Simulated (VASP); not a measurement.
Output of a VASP run:

**OUTCAR**
```
 ion  position               nearest neighbor table
   1  0.500  0.500  0.500-   2 3.55   2 3.55   2 3.55   2 3.55   2 3.55   2 3.55   2 3.55   2 3.55
  LATTYP: Found a simple cubic cell.
 ALAT       =     4.1045900000
 Subroutine PRICEL returns:
 Original cell was already a primitive cell.
 Subroutine GETGRP returns: Found 48 space group operations
The static configuration has the point symmetry O_h .
The dynamic configuration has the point symmetry O_h .
 Subroutine INISYM returns: Found 48 space group operations
 Subroutine IBZKPT returns following result:
 Found     20 irreducible k-points:

 Following reciprocal coordinates:
            Coordinates               Weight
  0.000000  0.000000  0.000000      1.000000
  0.166667  0.000000  0.000000      6.000000
  0.333333  0.000000  0.000000      6.000000
  0.500000  0.000000  0.000000      3.000000
  0.166667  0.166667  0.000000     12.000000
  0.333333  0.166667  0.000000     24.000000
  0.500000  0.166667  0.000000     12.000000
  0.333333  0.333333  0.000000     12.000000
  0.500000  0.333333  0.000000     12.000000
  0.500000  0.500000  0.000000      3.000000
  0.166667  0.166667  0.166667      8.000000
  0.333333  0.166667  0.166667     24.000000
  0.500000  0.166667  0.166667     12.000000
  0.333333  0.333333  0.166667     24.000000
  0.500000  0.333333  0.166667     24.000000
  0.500000  0.500000  0.166667      6.000000
  0.333333  0.333333  0.333333      8.000000
  0.500000  0.333333  0.333333     12.000000
  0.500000  0.500000  0.333333      6.000000
  0.500000  0.500000  0.500000      1.000000
   k-points           NKPTS =     20   k-points in BZ     NKDIM =     20   number of bands    NBANDS=     14
   number of dos      NEDOS =    301   number of ions     NIONS =      2
   total plane-waves  NPLWV =  21952
   dimension x,y,z NGX =    28 NGY =   28 NGZ =   28
   dimension x,y,z NGXF=    56 NGYF=   56 NGZF=   56
   ions per type =               1   1
   PREC   = accura    normal or accurate (medium, high low for compatibility)
   ISTART =      0    job   : 0-new  1-cont  2-samecut
   ICHARG =      2    charge: 1-file 2-atom 10-const
   ISPIN  =      1    spin polarized calculation?
   LNONCOLLINEAR =      F non collinear calculations
   LSORBIT =      F    spin-orbit coupling
   INIWAV =      1    electr: 0-lowe 1-rand  2-diag
   ENCUT  =  400.0 eV  29.40 Ry    5.42 a.u.   6.69  6.69  6.69*2*pi/ulx,y,z
   NELM   =    100;   NELMIN=  2; NELMDL= -5     # of ELM steps
   EDIFF  = 0.1E-05   stopping-criterion for ELM
   LREAL  =      F    real-space projection
   NLSPLINE    = F    spline interpolate recip. space projectors
   LMAXMIX     =    6 max onsite mixed and CHGCAR
   VOSKOWN=      0    Vosko Wilk Nusair interpolation
   EDIFFG = -.1E-01   stopping-criterion for IOM
   NSW    =     60    number of steps for IOM
   NBLOCK =      1;   KBLOCK =     60    inner block; outer block
   IBRION =      2    ionic relax: 0-MD 1-quasi-New 2-CG
   NFREE  =      1    steps in history (QN), initial steepest desc. (CG)
   ISIF   =      3    stress and relaxation
   ISYM   =      2    0-nonsym 1-usesym 2-fastsym
   TEIN   =    0.0    initial temperature
   TEBEG  =    0.0;   TEEND  =   0.0 temperature during run
   SMASS  =  -3.00    Nose mass-parameter (am)
   PSTRESS=    0.0 pullay stress
   NELECT =      20.0000    total number of electrons
   EFERMI =   0.00;   METHOD = LEGACY
   ISMEAR =     0;   SIGMA  =   0.05  broadening in eV -4-tet -1-fermi 0-gaus
   IALGO  =     38    algorithm
   LDIAG  =      T    sub-space diagonalisation (order eigenvalues)
   IMIX   =      4    mixing-type and parameters
     AMIX     =   0.40;   BMIX     =  1.00
     AMIX_MAG =   1.60;   BMIX_MAG =  1.00
     AMIN     =   0.10
   METAGGA = R2SCAN    functional components
   VOSKOWN =     0    Vosko Wilk Nusair interpolation
   LHFCALC =     F    Hartree Fock is set to
   LHFONE  =     F    Hartree Fock one center treatment
   AEXX    =    0.0000 exact exchange contribution
...
```

File OSZICAR:
```
       N       E                     dE             d eps       ncg     rms          rms(c)
DAV:   1     0.273839331677E+02    0.27384E+02   -0.82257E+03   576   0.102E+03
DAV:   2    -0.676008789879E+02   -0.94985E+02   -0.91214E+02   726   0.222E+02
DAV:   3    -0.721357383269E+02   -0.45349E+01   -0.45196E+01   954   0.470E+01
DAV:   4    -0.721977231226E+02   -0.61985E-01   -0.61976E-01   692   0.422E+00
DAV:   5    -0.721991492834E+02   -0.14262E-02   -0.14261E-02   828   0.527E-01    0.421E+00
DAV:   6    -0.656924345197E+02    0.65067E+01   -0.39033E+00   840   0.160E+01    0.267E+00
DAV:   7    -0.650769538878E+02    0.61548E+00   -0.24184E-01   578   0.483E+00    0.150E+00
DAV:   8    -0.648666177082E+02    0.21034E+00   -0.41571E-01   560   0.552E+00    0.826E-01
DAV:   9    -0.648317484662E+02    0.34869E-01   -0.51874E-01   566   0.601E+00    0.758E-01
DAV:  10    -0.650660239841E+02   -0.23428E+00   -0.12443E-01   566   0.279E+00    0.425E-01
DAV:  11    -0.651071199621E+02   -0.41096E-01   -0.87883E-03   578   0.763E-01    0.265E-01
DAV:  12    -0.651301967067E+02   -0.23077E-01   -0.71358E-03   690   0.781E-01    0.974E-02
DAV:  13    -0.651339427400E+02   -0.37460E-02   -0.22257E-03   622   0.444E-01    0.295E-02
DAV:  14    -0.651333743646E+02    0.56838E-03   -0.97261E-04   640   0.286E-01    0.236E-02
DAV:  15    -0.651335586958E+02   -0.18433E-03   -0.56753E-05   814   0.514E-02    0.164E-02
DAV:  16    -0.651338930289E+02   -0.33433E-03   -0.38029E-05   584   0.591E-02    0.165E-02
DAV:  17    -0.651342259522E+02   -0.33292E-03   -0.16093E-04   578   0.130E-01    0.245E-03
DAV:  18    -0.651342300246E+02   -0.40724E-05   -0.12585E-05   762   0.353E-02    0.188E-03
DAV:  19    -0.651342302324E+02   -0.20780E-06   -0.25855E-07   394   0.539E-03
   1 F= -.65134230E+02 E0= -.65134230E+02  d E =-.651342E+02
       N       E                     dE             d eps       ncg     rms          rms(c)
DAV:   1    -0.651346898657E+02   -0.45984E-03   -0.89897E-03   560   0.826E-01    0.139E-01
DAV:   2    -0.651342684805E+02    0.42139E-03   -0.16440E-03   560   0.321E-01    0.386E-02
DAV:   3    -0.651342551985E+02    0.13282E-04   -0.70146E-05   590   0.680E-02    0.283E-02
DAV:   4    -0.651342157815E+02    0.39417E-04   -0.81504E-05   728   0.656E-02    0.681E-03
DAV:   5    -0.651342548063E+02   -0.39025E-04   -0.10738E-05   584   0.285E-02    0.380E-03
DAV:   6    -0.651342577411E+02   -0.29348E-05   -0.24713E-06   500   0.148E-02    0.284E-03
DAV:   7    -0.651342586028E+02   -0.86170E-06   -0.11934E-06   440   0.974E-03
   2 F= -.65134259E+02 E0= -.65134259E+02  d E =-.283704E-04
```

**OUTCAR**
```
------------------------ aborting loop because EDIFF is reached ----------------------------------------
  FORCE on cell =-STRESS in cart. coord.  units (eV):
  Direction    XX          YY          ZZ          XY          YZ          ZX
  --------------------------------------------------------------------------------------
  Total       -0.0128053     -0.0128053     -0.0128053     -0.0000000     -0.0000000      0.0000000
  in kB       -0.2971317     -0.2971317     -0.2971317     -0.0000000     -0.0000000      0.0000000
  external PRESSURE =      -0.2971317 kB  Pullay stress =       0.0000000 kB
  volume of cell :       69.05
      direct lattice vectors                 reciprocal lattice vectors
     4.102519740  0.000000000  0.000000000     0.243752636 -0.000000000  0.000000000
     0.000000000  4.102519740  0.000000000    -0.000000000  0.243752636  0.000000000
    -0.000000000 -0.000000000  4.102519740    -0.000000000 -0.000000000  0.243752636
 POSITION                                       TOTAL-FORCE (eV/Angst)
 -----------------------------------------------------------------------------------
      2.05126      2.05126      2.05126         0.000000     -0.000000      0.000000
      0.00000      0.00000      0.00000        -0.000000      0.000000      0.000000
 -----------------------------------------------------------------------------------
    total drift:                                0.000000      0.000000      0.000000
  FREE ENERGIE OF THE ION-ELECTRON SYSTEM (eV)
  ---------------------------------------------------
  free  energy   TOTEN  =       -65.1342586028 eV

  energy  without entropy=      -65.1342586028  energy(sigma->0) =      -65.13425860

 reached required accuracy - stopping structural energy minimisation
```
(Selected blocks of OUTCAR.)

**POSCAR**
```
RbAu
1
    4.1045900000     0.0000000000     0.0000000000
    0.0000000000     4.1045900000     0.0000000000
    0.0000000000     0.0000000000     4.1045900000
Rb Au
1 1
Direct
  0.5000000000   0.5000000000   0.5000000000
  0.0000000000   0.0000000000   0.0000000000
```

Write an INCAR and KPOINTS that could have produced this output.

One answer among several that fit: the input of the run itself, r2SCAN meta-GGA, plane waves, VASP's PBE PAW potentials (set 64).

### INCAR
```
# general
SYSTEM  = RbAu
PREC    = Accurate
ENCUT   = 400
LREAL   = .FALSE.
LASPH   = .TRUE.

# electronic loop
EDIFF   = 1E-6
NELM    = 100
ALGO    = Normal
LMAXMIX = 6
LMIXTAU = .TRUE.

# smearing
ISMEAR  = 0
SIGMA   = 0.05

# functional
METAGGA = R2SCAN

# ions
IBRION  = 2
NSW     = 60
ISIF    = 3
EDIFFG  = -0.01

# output
LWAVE   = .FALSE.
LCHARG  = .FALSE.
```

KPOINTS:
```
K-points
0
gamma
  6 6 6
0 0 0
```

POTCAR, in this order: Rb_sv Au (PBE.64 set). Program: vasp_std.

The structure comes from a computed database's RbAu entry (Pm-3m); how it stands against other phases isn't given here. This run relaxes it. Symmetry was kept, so distortions that lower it aren't found.
